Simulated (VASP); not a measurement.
Data:

```
CELL_PARAMETERS angstrom
     -1.59665     1.59665     3.90459
      1.59665    -1.59665     3.90459
      1.59665     1.59665    -3.90459
ATOMIC_POSITIONS crystal
  Si 0.68054 0.66875 0.02663
  Si 0.32086 0.35463 0.99028
  Mo 0.99860 0.97662 0.98310
```

Computed with PBE GGA, VASP's PBE PAW potentials (set 64) (plane waves; VASP). Run with EDIFF = 1E-03, 300 eV cut-off, 10×10×10 Γ-centred mesh, Gaussian smearing of 0.10 eV, potentials Si Mo_sv.

### Question
The ions are relaxed. What does this cell relax into?

### Answer

```
CELL_PARAMETERS angstrom
     -1.59665     1.59665     3.90459
      1.59665    -1.59665     3.90459
      1.59665     1.59665    -3.90459
ATOMIC_POSITIONS crystal
  Si 0.66522 0.66512 0.00010
  Si 0.33478 0.33469 0.99974
  Mo 0.00000 0.00019 0.00016
```
Space group I4/mmm (139), at a tolerance of 0.03 Å.

### Question
How much energy does the relaxation gain?

### Answer
The energy (σ→0) changes by -52.0 meV/atom, in 7 ionic steps.

The structure is a typed MoSi2 crystal. In the starting cell atoms are displaced from their ideal sites. This run relaxes the ions in a fixed cell. The run is one of a series of settings (EDIFF = 1E-03, EDIFFG = -0.03, IBRION = 2, NSW = 50 against the base run), some of them coarse on purpose.
